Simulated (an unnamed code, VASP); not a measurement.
# Cross-check of Ni (100) between VASP and the unnamed code

Aim: how closely do two programs agree when they are given the same cell, functional and k mesh? The cell is taken from a series of runs on this material, whose earlier steps may have relaxed, scaled, displaced or heated it; both programs get it as it stands.

Method: plane waves, with VASP 6.6.1 beside it; PBE, in the unnamed code.

**1. The starting structure**

The cell holds 13 atoms: 13 Ni. Its edges and angles: a = 2.489 Å, b = 2.489 Å, c = 39.120 Å, α = 90.0°, β = 90.0°, γ = 90.0°. Vacuum lies along c.

**2. The unnamed code: single point, PBE**

The unnamed code runs on its default PAW (the set named soft_2) files.

A single point takes one fixed geometry, so differences don't come from the geometry; what else differs is listed under the comparison.

The input, input.yaml:

```yaml
crystal:
  lattice:
    - [2.4890158698, 0.0, 0.0]
    - [0.0, 2.4890158698, 0.0]
    - [0.0, 0.0, 39.12]
  atoms:
    - { symbol: Ni, position: [0.0, 0.0, 0.2300613497], spin: 0.7 }
    - { symbol: Ni, position: [0.5, 0.5, 0.2750511247], spin: 0.7 }
    - { symbol: Ni, position: [0.0, 0.0, 0.3200408998], spin: 0.7 }
    - { symbol: Ni, position: [0.5, 0.5, 0.3650306748], spin: 0.7 }
    - { symbol: Ni, position: [0.0, 0.0, 0.4100204499], spin: 0.7 }
    - { symbol: Ni, position: [0.5, 0.5, 0.4550102249], spin: 0.7 }
    - { symbol: Ni, position: [0.0, 0.0, 0.5], spin: 0.7 }
    - { symbol: Ni, position: [0.5, 0.5, 0.5449897751], spin: 0.7 }
    - { symbol: Ni, position: [0.0, 0.0, 0.5899795501], spin: 0.7 }
    - { symbol: Ni, position: [0.5, 0.5, 0.6349693252], spin: 0.7 }
    - { symbol: Ni, position: [0.0, 0.0, 0.6799591002], spin: 0.7 }
    - { symbol: Ni, position: [0.5, 0.5, 0.7249488753], spin: 0.7 }
    - { symbol: Ni, position: [0.0, 0.0, 0.7699386503], spin: 0.7 }
magnetization:
  spin_polarized: true
kpoints:
  mp_grid: { grid: [16, 16, 1] }
hamiltonian:
  xc: pbe
scf:
  occupations: { method: fermi_dirac, width: 0.1 }
  convergence: { dr2_threshold: 1.0e-09 }
efield:
  axis: 3
  dipole_correction: true
  ramp_position: 0.97
  ramp_width: 0.06
output:
  write_potential: true
  write_density: true
  volumetric_format: npy
```

The run is started by

```bash
$ dft run input.yaml --threads 4 --pin off --max-ram 6144MiB --backend cpu --events-out ev --progress --plain --runs-dir out
```

Numbers of over 12 decimals in the logs are rounded to 6 here.

The program printed:

```text
Engine: dft, x86_64-unknown-linux-gnu
Pseudopotentials: kind: paw
Pseudopotential: Ni, paw, valence charge 18, recommended cutoff 420 eV (normal), Ni.paw
Functional definition: PBE
  parameter kappa = 0.804
  parameter beta = 0.066725
  exchange = pbe_x(kappa = kappa, mu = beta*pi^2/3)
  correlation = pbe_c(beta = beta)
Crystal: 13 atoms, lattice volume = 242.356 Å³
Basis set: ecut = 420 eV, 4699 PW (Γ)
Bands: 146, of which v1, the nominal top of the filled ones, is band 117 counted from 1 (116 counted from 0)
Symmetry: 8 space group operations
k-points: 45 of 256
Non-local potential: Ni, projectors of the file, l = 0: 3, l = 1: 2, l = 2: 3, l = 3: 1
PAW form: soft (Blöchl's): semilocal exchange-correlation on the pseudo side does not see the compensation charge
PAW one-centre angular grid: Ni, 590 points (default); XC on 64 Gauss nodes
Initial density: superposition of atomic densities (neutral atoms: chi_scale 0, normalization atom)
Starting moments: Σ|m| = 9.1 μB on 13 of 13 sites
Initial wavefunctions: pseudopotential atomic-orbital guess
Functional: x = pbe(κ = 0.804, μ = 0.219515), c = pbe(β = 0.066725)
SCF iter   1: F=—  HF=-75903.984166 eV  |F-HF|=—  |Δ(HF+E_count)|=         —  Δρ=5.52e-2 (↑2.06e-2 ↓5.52e-2)  dr2=1.49e1  dr2_m=2.33e0  M=10.810 μB ∫|m|=11.365 μB  β_m=1.00  ethr=3.10e-3  p=0.000 e·Å  D=8.83e-13 V/Å  ΔV_dip=-0.00 eV  dr2_dipole=4.07e-7  V_vac-E_F(+/−)=7.31/7.31 eV  ⟨swp⟩=7.1  Hψ=54039  notcnv=0  defer=506
Mixer restart at iter 1: flushing history
efield: sawtooth ramp at fractional position 0.9700 (set: `efield.ramp_position`, or a place that a band, a saddle search or an elastic batch's reference lends), width 0.0600; the density the first Hamiltonian is built on has a dipole p = 0.000 e·Å; the dipole correction subtracts the counter field D = 8.83e-13 V/Å, which shifts the + side's vacuum level by -0.00 eV against the − side's; the planar-averaged density in the ramp window peaks in size at 1.6e-5 e/Å³
preconditioner: auto → LDOS  [metal: Δε(μ)=0.005 eV  Ē_g=7.788 eV  σ=0.100 eV  W_gap=0.01  n_scr=84 (ndim 8)  ℏωp=27.2 eV  f_vac=0.388  D(μ)=22.38/eV (n_scr^D=314)]
spin=Collinear: LDOS preconditioning applied to the charge; magnetization (m = ρ↑ − ρ↓) channel mixes plain (no charge-response kernel on spin).
SCF iter   2: F=—  HF=-75903.880438 eV  |F-HF|=—  |Δ(HF+E_count)|=   1.04e-1  Δρ=1.70e-2 (↑1.43e-2 ↓1.70e-2)  dr2=1.64e0  dr2_m=5.46e-2  M=10.068 μB ∫|m|=11.077 μB  β_m=0.29  ethr=3.10e-3  p=-0.000 e·Å  D=-9.70e-6 V/Å  ΔV_dip=0.00 eV  dr2_dipole=4.40e-10  V_vac-E_F(+/−)=6.25/6.25 eV  ⟨swp⟩=2.3  Hψ=21486  notcnv=0  defer=1008
density mixer auto → msr1: a metal under ldos (density of states about μ 3.68 of a free-electron gas's, 84 screened modes)
SCF iter   3: F=—  HF=-75908.181307 eV  |F-HF|=—  |Δ(HF+E_count)|=    4.30e0  Δρ=1.14e-2 (↑6.48e-3 ↓1.14e-2)  dr2=4.24e-1  dr2_m=5.86e-2  M=9.780 μB ∫|m|=10.807 μB  β_m=0.48  ethr=6.99e-4  p=-0.000 e·Å  D=-4.41e-6 V/Å  ΔV_dip=0.00 eV  dr2_dipole=2.15e-10  V_vac-E_F(+/−)=5.88/5.88 eV  ⟨swp⟩=2.2  Hψ=20174  notcnv=0  defer=1036
SCF iter   4: F=—  HF=-75913.355538 eV  |F-HF|=—  |Δ(HF+E_count)|=    5.17e0  Δρ=1.46e-2 (↑4.97e-3 ↓1.46e-2)  dr2=5.05e-1  dr2_m=9.63e-2  M=8.966 μB ∫|m|=10.090 μB  β_m=0.65  ethr=1.81e-4  p=-0.000 e·Å  D=-3.40e-7 V/Å  ΔV_dip=0.00 eV  dr2_dipole=1.07e-8  V_vac-E_F(+/−)=5.30/5.30 eV  ⟨swp⟩=2.3  Hψ=24456  notcnv=0  defer=1051
SCF iter   5: F=—  HF=-75914.815996 eV  |F-HF|=—  |Δ(HF+E_count)|=    1.46e0  Δρ=7.06e-3 (↑4.83e-3 ↓7.06e-3)  dr2=2.41e-1  dr2_m=1.05e-2  M=8.542 μB ∫|m|=9.653 μB  β_m=0.77  ethr=1.81e-4  p=0.000 e·Å  D=1.10e-6 V/Å  ΔV_dip=-0.00 eV  dr2_dipole=3.94e-9  V_vac-E_F(+/−)=5.12/5.12 eV  ⟨swp⟩=2.1  Hψ=21710  notcnv=0  defer=1099
SCF iter   6: F=—  HF=-75915.008373 eV  |F-HF|=—  |Δ(HF+E_count)|=   1.92e-1  Δρ=5.40e-3 (↑4.47e-3 ↓5.40e-3)  dr2=1.46e-1  dr2_m=1.09e-3  M=8.425 μB ∫|m|=9.556 μB  β_m=0.68  ethr=1.03e-4  p=-0.000 e·Å  D=-2.19e-7 V/Å  ΔV_dip=0.00 eV  dr2_dipole=6.47e-8  V_vac-E_F(+/−)=5.02/5.02 eV  ⟨swp⟩=2.4  Hψ=26104  notcnv=0  defer=1158
SCF iter   7: F=—  HF=-75914.976503 eV  |F-HF|=—  |Δ(HF+E_count)|=   3.19e-2  Δρ=2.51e-3 (↑1.21e-3 ↓2.51e-3)  dr2=2.24e-2  dr2_m=1.66e-3  M=8.368 μB ∫|m|=9.512 μB  β_m=0.57  ethr=6.26e-5  p=-0.000 e·Å  D=-8.33e-7 V/Å  ΔV_dip=0.00 eV  dr2_dipole=3.73e-8  V_vac-E_F(+/−)=4.99/4.99 eV  ⟨swp⟩=2.9  Hψ=26037  notcnv=0  defer=1158
SCF iter   8: F=—  HF=-75914.972949 eV  |F-HF|=—  |Δ(HF+E_count)|=   3.55e-3  Δρ=6.99e-4 (↑2.84e-4 ↓6.99e-4)  dr2=1.11e-3  dr2_m=2.85e-4  M=8.349 μB ∫|m|=9.500 μB  β_m=0.65  ethr=9.59e-6  p=-0.000 e·Å  D=-2.76e-7 V/Å  ΔV_dip=0.00 eV  dr2_dipole=5.52e-10  V_vac-E_F(+/−)=4.93/4.93 eV  ⟨swp⟩=2.3  Hψ=20229  notcnv=0  defer=1158
[...]
SCF converged after 21 iterations
Magnetization: 8.3577 μB (121.1789 up, 112.8211 down)
Absolute magnetization: 9.5238 μB (∫|ρ↑−ρ↓|, with the PAW one-centre terms)
Spin contamination: 0.1018 ħ² per cell (⟨S²⟩ above its minimum at these occupations)
Per-site moments (μB) at R_I (Å): [(0.764838, 1.026719), (0.681787, 1.026719), (0.670374, 1.026719), (0.655510, 1.026719), (0.662521, 1.026719), (0.660901, 1.026719), (0.661707, 1.026719), (0.660901, 1.026719), (0.662522, 1.026719), (0.655511, 1.026719), (0.670374, 1.026719), (0.681787, 1.026719), (0.764838, 1.026719)]
Free energy (F): -75914.973133 eV
Harris-Foulkes:  -75914.973133 eV  (|F-HF|=8.59e-10)
Internal energy: -75914.254929 eV  (E = F + TS)
E sigma→0 (E₀):  -75914.614031 eV
Entropy (-TS):   -0.718204 eV (-55.246 meV/atom)
Fermi energy:    8.605908 eV
Dipole field:    D = 0.000021 V/Å  (p = 0.000028 e·Å, saw-weighted, corrected)
Work function:   Φ+ = 4.9029 eV   Φ− = 4.9036 eV
Levels:          The Fermi level and band energies are counted from a zero that moves with the ramp; work functions are not
--- Per-component energies (eV) ---
  E_band       = -5918.023514
  E_kinetic    = 3663.918219
  E_local      = -948686.914733  (includes V_loc(G=0)·N_el)
  E_nonlocal   = 8271.470428
  E_hartree    = 469544.174916
  E_xc         = -1098.054894
  E_vxc        = -1415.559525  (∫ρ·V_xc dr)
  E_paw        = -21192.773115  (= ΣΔE_a)
  E_vpaw       = -6839.295408  (= ΣTr[D̂ρ^β])
  E_aug_tail   = 0.007276  (compensation charges beyond the density's cutoff)
  E_efield     = 0.000000  (sawtooth field / dipole correction)
  E_vefield    = 0.000000  (∫n·V_field dr)
  E_ewald      = 413583.916973
  E_smearing   = -0.718204  (= −TS)
  E_closure    = -0.000000  (closes the sum)
  Σ components = -75914.973133   (vs F -75914.973133, Δ=0.00e0)
--- Band table (eV; the first three rows and the last of 90) ---
  k-point 0 ↑: bands = [... 113 lower, 7.7843, 7.8187, 7.8365, 7.8965, 7.9425, 7.9425, 7.9586, 8.0037, ... 25 higher]
  k-point 1 ↑: bands = [... 113 lower, 7.7219, 7.7760, 7.8167, 7.8767, 7.8836, 7.9073, 7.9147, 7.9728, ... 25 higher]
  k-point 2 ↑: bands = [... 113 lower, 7.6401, 7.7410, 7.7448, 7.7687, 7.8532, 7.8678, 7.9191, 7.9737, ... 25 higher]
  k-point 44 ↓: bands = [... 113 lower, 9.0130, 9.0130, 9.2874, 9.2874, 11.1468, 11.1468, 11.7219, 11.7219, ... 25 higher]
```

Wall time 5.1 min (4 threads of Intel Xeon 6975P-C (Granite Rapids), shared host).

In the SCF lines HF is the Harris–Foulkes energy and dr2 the Hartree energy of the density residual, in eV; the loop may stop once dr2 is under the threshold and the program's other checks hold. Hψ counts applications of the Hamiltonian.

(Part 1 of 2 ends here.)

[Lines on the potential files, build, host, timing and source positions are cut from VASP's logs without a mark.]

[Logs are printed without paths, hosts, clocks, repeated set-up lines and the standing remarks that a program may print on its own settings, such as how far it seeks lower states.]

[Hosts, paths, dates, database ids (printed as entryN), source tags and the programs' standing remarks are cut or masked in the printed files.]

[VASP runs that did not converge can be left out without a line of their own.]
